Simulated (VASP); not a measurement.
# HfRh3 (Pm-3m) in VASP: notebook

Runs on HfRh3. Level: PBEsol. Tasks: single point.

Everything below comes from runs of VASP 6.6.1. Logs are shortened: lines on timing, memory, paths and dates and some standing lists are left out, and cuts for length are marked.

**1. The cell of the first run**

Symmetry: Pm-3m, No. 221, cubic system. The conventional cell has a = 3.883 Å, b = 3.883 Å, c = 3.883 Å, α = 90.00°, β = 90.00°, γ = 90.00°. Hf (site symmetry m-3m) has 12 Rh at 2.75 Å within 3.6 Å. Within 3.6 Å of Rh (site symmetry 4/mmm) lie 4 Hf at 2.75 Å and 8 Rh at 2.75 Å.

**2. Single point, PBEsol**

INCAR

```
  PREC = Accurate
  ENCUT = 520
  EDIFF = 1E-6
  ISMEAR = -1
  SIGMA = 0.1
  LREAL = False
  LASPH = True
  NELM = 80
  ALGO = Normal
  ISIF = 2
  LWAVE = False
  LCHARG = True
  GGA = PS
  LELF = True
  LVHAR = True
  NBANDS = 36
```

KPOINTS

```
Automatic mesh
0
Gamma
  11 11 11
```

POSCAR

```
HfRh3
1.0
    3.8827886551      0.0000000000      0.0000000000
    0.0000000000      3.8827886551      0.0000000000
    0.0000000000      0.0000000000      3.8827886551
Hf Rh
1 3
Direct
    0.0000000000      0.0000000000      0.0000000000
    0.0000000000      0.5000000000      0.5000000000
    0.5000000000      0.0000000000      0.5000000000
    0.5000000000      0.5000000000      0.0000000000
```

Potentials or basis: VASP PAW PBE potentials, release 64 (Hf_pv, Rh_pv).

Launch:

```bash
> cat potpaw_PBE.64/Hf_pv/POTCAR potpaw_PBE.64/Rh_pv/POTCAR > POTCAR
> mpirun -np 1 vasp_std > vasp.out
```

OUTCAR:

```text
PREC = Accurate
   ENCUT = 520
   EDIFF = 1E-6
   ISMEAR = -1
   LREAL = False
   LASPH = True
   NELM = 80
   ISIF = 2
   GGA = PS

 ion  position               nearest neighbor table
   1  0.000  0.000  0.000-   2 2.75   3 2.75   4 2.75   2 2.75   3 2.75   2 2.75   4 2.75   2 2.75
                             3 2.75   4 2.75   3 2.75   4 2.75
   2  0.000  0.500  0.500-   1 2.75   3 2.75   4 2.75   1 2.75   4 2.75   1 2.75   3 2.75   1 2.75
                             3 2.75   4 2.75   4 2.75   3 2.75
   3  0.500  0.000  0.500-   1 2.75   2 2.75   4 2.75   1 2.75   4 2.75   2 2.75   4 2.75   4 2.75
                             1 2.75   2 2.75   1 2.75   2 2.75
   4  0.500  0.500  0.000-   1 2.75   2 2.75   3 2.75   2 2.75   3 2.75   1 2.75   3 2.75   3 2.75
                             1 2.75   2 2.75   2 2.75   1 2.75

  LATTYP: Found a simple cubic cell.
 ALAT       =     3.8827886551

  Lattice vectors:

 A1 = (   3.8827886551,   0.0000000000,   0.0000000000)
 A2 = (   0.0000000000,   3.8827886551,   0.0000000000)
 A3 = (   0.0000000000,   0.0000000000,   3.8827886551)

Analysis of symmetry for initial positions (statically):
=====================================================================
 Subroutine PRICEL returns:
 Original cell was already a primitive cell.

 Routine SETGRP: Setting up the symmetry group for a
 simple cubic supercell.

 Subroutine GETGRP returns: Found 48 space group operations
 (whereof 48 operations were pure point group operations)
 out of a pool of 48 trial point group operations.

The static configuration has the point symmetry O_h .

Analysis of symmetry for dynamics (positions and initial velocities):
=====================================================================
 Subroutine PRICEL returns:
 Original cell was already a primitive cell.

 Routine SETGRP: Setting up the symmetry group for a
 simple cubic supercell.

 Subroutine GETGRP returns: Found 48 space group operations
 (whereof 48 operations were pure point group operations)
 out of a pool of 48 trial point group operations.

The dynamic configuration has the point symmetry O_h .

 Subroutine INISYM returns: Found 48 space group operations
 (whereof 48 operations are pure point group operations),
 and found     1 'primitive' translations

----------------------------------------------------------------------------------------

                                     Primitive cell

  volume of cell :      58.5371

  direct lattice vectors                    reciprocal lattice vectors
     3.882788655  0.000000000  0.000000000     0.257546853  0.000000000  0.000000000
     0.000000000  3.882788655  0.000000000     0.000000000  0.257546853  0.000000000
     0.000000000  0.000000000  3.882788655     0.000000000  0.000000000  0.257546853

  length of vectors
     3.882788655  3.882788655  3.882788655     0.257546853  0.257546853  0.257546853

  position of ions in fractional coordinates (direct lattice)
     0.000000000  0.000000000  0.000000000
     0.000000000  0.500000000  0.500000000
     0.500000000  0.000000000  0.500000000
     0.500000000  0.500000000  0.000000000

  ion indices of the primitive-cell ions
   primitive index   ion index
                 1           1
                 2           2
                 3           3
                 4           4

----------------------------------------------------------------------------------------

 KPOINTS: Automatic mesh

Automatic generation of k-mesh.
 Grid dimensions read from file:
 generate k-points for:   11   11   11

 Generating k-lattice:

  Cartesian coordinates                     Fractional coordinates (reciprocal lattice)
     0.023413350  0.000000000  0.000000000     0.090909091  0.000000000  0.000000000
     0.000000000  0.023413350  0.000000000     0.000000000  0.090909091  0.000000000
     0.000000000  0.000000000  0.023413350     0.000000000  0.000000000  0.090909091

  Length of vectors
     0.023413350  0.023413350  0.023413350

  Shift w.r.t. Gamma in fractional coordinates (k-lattice)
     0.000000000  0.000000000  0.000000000

 Subroutine IBZKPT returns following result:
 ===========================================

 Found     56 irreducible k-points:

 Following reciprocal coordinates:
            Coordinates               Weight
  0.000000  0.000000  0.000000      1.000000
  0.090909  0.000000  0.000000      6.000000
  0.181818  0.000000  0.000000      6.000000
  0.272727  0.000000  0.000000      6.000000
  0.363636  0.000000  0.000000      6.000000
  0.454545  0.000000  0.000000      6.000000
[... 16 lines left out ...]
  0.181818  0.090909  0.090909     24.000000
  0.272727  0.090909  0.090909     24.000000
 [... further k-points ...]
   k-points           NKPTS =     56   k-points in BZ     NKDIM =     56   number of bands    NBANDS=     36
   number of dos      NEDOS =    301   number of ions     NIONS =      4
   total plane-waves  NPLWV =  27000
   dimension x,y,z NGX =    30 NGY =   30 NGZ =   30
   dimension x,y,z NGXF=    60 NGYF=   60 NGZF=   60
   ions per type =               1   3
   NGX,Y,Z   is equivalent  to a cutoff of  12.84, 12.84, 12.84 a.u.
   NGXF,Y,Z  is equivalent  to a cutoff of  25.69, 25.69, 25.69 a.u.
 SYSTEM =  unknown system
   PREC   = accura    normal or accurate (medium, high low for compatibility)
   ISTART =      0    job   : 0-new  1-cont  2-samecut
   ICHARG =      2    charge: 1-file 2-atom 10-const
   ISPIN  =      1    spin polarized calculation?
   LNONCOLLINEAR =      F non collinear calculations
   LSORBIT =      F    spin-orbit coupling
   LASPH  =      T    aspherical Exc in radial PAW
   ENCUT  =  520.0 eV  38.22 Ry    6.18 a.u.   7.22  7.22  7.22*2*pi/ulx,y,z
   NELM   =     80;   NELMIN=  2; NELMDL= -5     # of ELM steps
   EDIFF  = 0.1E-05   stopping-criterion for ELM
   LREAL  =      F    real-space projection
   EDIFFG = 0.1E-04   stopping-criterion for IOM
   NSW    =      0    number of steps for IOM
   IBRION =     -1    ionic relax: 0-MD 1-quasi-New 2-CG
   NFREE  =      0    steps in history (QN), initial steepest desc. (CG)
   ISIF   =      2    stress and relaxation
   ISYM   =      2    0-nonsym 1-usesym 2-fastsym
   POTIM  = 0.5000    time-step for ionic-motion
   TEBEG  =    0.0;   TEEND  =   0.0 temperature during run
   PSTRESS=    0.0 pullay stress
   NELECT =      55.0000    total number of electrons
   NUPDOWN=      -1.0000    fix difference up-down
   EMIN   =  10.00;   EMAX   =-10.00  energy-range for DOS
   EFERMI =   0.00;   METHOD = LEGACY
   ISMEAR =    -1;   SIGMA  =   0.10  broadening in eV -4-tet -1-fermi 0-gaus
   EFERMI_NEDOS =   21; number of points for ismear=-14 and -15
   IALGO  =     38    algorithm
   IMIX   =      4    mixing-type and parameters
     AMIX     =   0.40;   BMIX     =  1.00
     AMIX_MAG =   1.60;   BMIX_MAG =  1.00
  volume/ion in A,a.u.               =      14.63        98.76
  Fermi-wavevector in a.u.,A,eV,Ry     =   1.603437  3.030057 34.980730  2.571011
  Thomas-Fermi vector in A             =   2.700100
   LORBIT       =      0    0 simple, 1 ext, 2 COOP (PROOUT), +10 PAW based schemes
   GGA     = PS    functional components
   LHFCALC =     F    Hartree Fock is set to
   AEXX    =    0.0000 exact exchange contribution
   IVDW    =     0    specifies the selected vdW correction
   LEPSILON=     F    determine dielectric tensor
   LRPA    =     F    only Hartree local field effects (RPA)
 non-spin polarized calculation
  energy-cutoff  :      520.00
  volume of cell :       58.54
 maximum number of plane-waves:      1600
 NGX is ok and might be reduce to    30
   NGX = 15   NGY = 15   NGZ = 15

 number of electron      55.0000036 magnetization

 Free energy of the ion-electron system (eV)
  ---------------------------------------------------
  ext. energy  EPLUGINS =         0.00000000
  ---------------------------------------------------
  free energy    TOTEN  =       -37.99741070 eV

  energy without entropy =      -37.88129539  energy(sigma->0) =      -37.93935305

 E-fermi :   9.8582     XC(G=0): -13.7384

 val. band max:        9.8408953809   @ k =   0.4545   0.4545   0.3636
 cond. band min:       9.8746169264   @ k =   0.3636   0.0000   0.0000
 fundamental gap:      0.0337215455
 Fermi energy:         9.8582425487

 k-point     1 :       0.0000    0.0000    0.0000
  band No.  band energies     occupation
      1     -36.4532      2.00000
      2     -36.4532      2.00000
      3     -36.4532      2.00000
      4     -36.2197      2.00000
      5     -36.2197      2.00000
      6     -36.2197      2.00000
[... 28 lines left out ...]
     35      16.1082      0.00000
     36      16.1082      0.00000

 k-point     2 :       0.0909    0.0000    0.0000
  band No.  band energies     occupation
      1     -36.4484      2.00000
      2     -36.4484      2.00000
      3     -36.4455      2.00000
      4     -36.2212      2.00000
      5     -36.2212      2.00000
      6     -36.2203      2.00000
[... 28 lines left out ...]
     35      16.2832      0.00000
     36      16.2832      0.00000

 k-point     3 :       0.1818    0.0000    0.0000
  band No.  band energies     occupation
      1     -36.4345      2.00000
      2     -36.4345      2.00000
      3     -36.4228      2.00000
      4     -36.2257      2.00000
      5     -36.2257      2.00000
      6     -36.2216      2.00000
[... 28 lines left out ...]
     35      16.9003      0.00000
     36      16.9003      0.00000
[... 742 lines left out ...]
 k-point    23 :       0.1818    0.0909    0.0909
  band No.  band energies     occupation
      1     -36.4494      2.00000
      2     -36.4146      2.00000
      3     -36.3995      2.00000
      4     -36.2427      2.00000
      5     -36.2328      2.00000
      6     -36.2020      2.00000
[... 28 lines left out ...]
     35      16.9316      0.00000
     36      17.2843      0.00000

 k-point    24 :       0.2727    0.0909    0.0909
  band No.  band energies     occupation
      1     -36.4338      2.00000
      2     -36.3949      2.00000
      3     -36.3661      2.00000
      4     -36.2583      2.00000
      5     -36.2378      2.00000
      6     -36.1964      2.00000
[... 28 lines left out ...]
     35      17.8576      0.00000
     36      17.9668      0.00000

 [... further k-points ...]

------------------------ aborting loop because EDIFF is reached ----------------------------------------

  FORCE on cell =-STRESS in cart. coord.  units (eV):
  Direction    XX          YY          ZZ          XY          YZ          ZX
  --------------------------------------------------------------------------------------
  -------------------------------------------------------------------------------------
  Total        0.5422092      0.5422092      0.5422092      0.0000000      0.0000000      0.0000000
  in kB       14.8404193     14.8404193     14.8404193      0.0000000      0.0000000      0.0000000
  external PRESSURE =      14.8404193 kB  Pullay stress =       0.0000000 kB

 VOLUME and BASIS-vectors are now :
 -----------------------------------------------------------------------------
  energy-cutoff  :      520.00
  volume of cell :       58.54
      direct lattice vectors                 reciprocal lattice vectors
     3.882788655  0.000000000  0.000000000     0.257546853  0.000000000  0.000000000
     0.000000000  3.882788655  0.000000000     0.000000000  0.257546853  0.000000000
     0.000000000  0.000000000  3.882788655     0.000000000  0.000000000  0.257546853

 POSITION                                       TOTAL-FORCE (eV/Angst)
 -----------------------------------------------------------------------------------
      0.00000      0.00000      0.00000         0.000000      0.000000      0.000000
      0.00000      1.94139      1.94139         0.000000      0.000000      0.000000
      1.94139      0.00000      1.94139         0.000000      0.000000      0.000000
      1.94139      1.94139      0.00000         0.000000      0.000000      0.000000
 -----------------------------------------------------------------------------------
    total drift:                                0.000000      0.000000     -0.000000

  FREE ENERGIE OF THE ION-ELECTRON SYSTEM (eV)
  ---------------------------------------------------
  free  energy   TOTEN  =       -37.9974107024 eV

  energy  without entropy=      -37.8812953939  energy(sigma->0) =      -37.93935305
```

Wall time 81 s (1 thread of Intel Xeon Platinum 8375C at 2.90GHz (Ice Lake), shared host); peak memory 0.23 GiB.

Results:

| Item | Value |
| --- | --- |
| Free energy | -37.9974 eV |
| Pressure | 1.5 GPa |
| Band gap on the k mesh | zero (an odd number of electrons rules out a gap without spin polarisation) |

Levels at points of the mesh, in eV from the Fermi level:
```
           k point  band 24  band 25  band 26  band 27  band 28  band 29  band 30  band 31
(0.00, 0.00, 0.00)    -0.22     0.70     1.20     1.20     1.20     3.78     3.78     3.78
```

Caveat: the PAW data sets were made with another functional, which shifts forces and pressure a little; spin-orbit coupling is left out, which moves the levels of the heavy elements.

(Part 1 of 3 ends here.)

The gap in the log of VASP goes by the Fermi energy; the results here count the filled bands.